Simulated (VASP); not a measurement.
Energy against volume of IrO2 (rutile). Method: PBE GGA with D4 dispersion, VASP's PBE PAW potentials (set 64) (plane waves; VASP). Settings: 520 eV cut-off, 7×7×10 Γ-centred mesh, first-order Methfessel-Paxton smearing of 0.10 eV, potentials Ir O.

Shape and ions are relaxed at each volume.

```tsv
V (Å³/atom)	E (eV/atom)
10.138	-7.31150
10.462	-7.34097
10.786	-7.35048
11.109	-7.34318
```

Fit these four points and predict the energy of the run at 11.433 Å³/atom.

A cubic in V^(−2/3), the third-order Birch-Murnaghan form, passes through the four points with V0 = 10.80 Å³/atom and B0 = 275 GPa, and gives -7.3217 eV/atom there. The run gave -7.3217 eV/atom, -0.0 meV/atom from the fit; all five points give B0 = 275 GPa.

The compound is IrO2 in the rutile structure. It was relaxed first.
